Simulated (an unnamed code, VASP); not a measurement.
Two plane-wave programs on B3C2

INCAR

```
SYSTEM = B3C2
PREC = Accurate
ENCUT = 600
EDIFF = 1E-6
ISMEAR = 0
SIGMA = 0.1
LREAL = .False.
LASPH = .True.
NELM = 60
ALGO = Normal
ISIF = 3
LWAVE = .False.
LCHARG = .False.
GGA = PE
IBRION = 2
NSW = 100
EDIFFG = -0.01
```

KPOINTS

```
Automatic mesh
0
Gamma
  12 12 12
  0 0 0
```

File POSCAR:

```
B3C2
1.0
    3.2698368289      0.0000000000      0.0000000000
    0.0000000000      3.2698368289      0.0000000000
    0.0000000000      0.0000000000      3.2698368289
B C
3 2
Direct
    0.5000000000      0.0000000000      0.0000000000
    0.0000000000      0.5000000000      0.0000000000
    0.0000000000      0.0000000000      0.5000000000
    0.0000000000      0.0000000000      0.0000000000
    0.5000000000      0.5000000000      0.5000000000
```

Input for the unnamed code:

```yaml
crystal:
  lattice:
    - [3.2698368289, 0.0, 0.0]
    - [0.0, 3.2698368289, 0.0]
    - [0.0, 0.0, 3.2698368289]
  atoms:
    - { symbol: B, position: [0.5, 0.0, 0.0] }
    - { symbol: B, position: [0.0, 0.5, 0.0] }
    - { symbol: B, position: [0.0, 0.0, 0.5] }
    - { symbol: C, position: [0.0, 0.0, 0.0] }
    - { symbol: C, position: [0.5, 0.5, 0.5] }
basis:
  ecutwfc: 420
kpoints:
  mp_grid: { grid: [12, 12, 12] }
hamiltonian:
  xc: pbe
scf:
  occupations: { method: gaussian, width: 0.1 }
output:
  forces: true
  stress: true
  eigenvalues: true
relax:
  adjacent_minimum: "off"
  f_tol: 0.01
  max_steps: 80
  cell: { stress_tol: 0.05 }
```

Alike in both runs: task relaxation of cell and atoms; functional PBE; k mesh 12 × 12 × 12; occupations gaussian, width 0.1 eV; no spin polarisation.

```csv
,VASP,unnamed code
version,VASP 6.6.1,unnamed code
potentials or method,"VASP PAW PBE potentials, release 64 (B, C)","scalar-relativistic, plane waves, PAW"
plane-wave cutoff (eV),600,420
valence electrons in the cell,17,17
```

|  | VASP | unnamed code | unnamed code less VASP |
| --- | --- | --- | --- |
| gap on the k mesh at the Fermi level, each at its own relaxed structure (eV) | none | none | - |
| relaxed volume (Å³/atom) | 6.97 | 6.98 | +0.011 |
| relaxed cell length with the largest relative difference (Å) | 3.266 | 3.268 | +0.0016 |

A gap of «none» marks a metal or a gap that the smearing closes.

How long it took:

|  | unnamed code | VASP |
| --- | --- | --- |
| wall time | 22 s | not given |
| run on | 1 thread | 1 core |
| processor | Intel Xeon at 2.5 GHz (Skylake/Cascade Lake) | Intel Xeon Platinum 8124M (Skylake/Cascade Lake) |
| launch command | `dft run input.yaml --threads 1 --pin off --max-ram 2560MiB --backend cpu --events-out ev --progress --plain --runs-dir out` | `mpirun -np 1 vasp_std > vasp.out` |

Each time is that of a single run on a host shared with other jobs, which can slow it. The unnamed code's time covers its whole relaxation, of 4 steps. The unnamed code was a development build. These times show the scale of the cost.
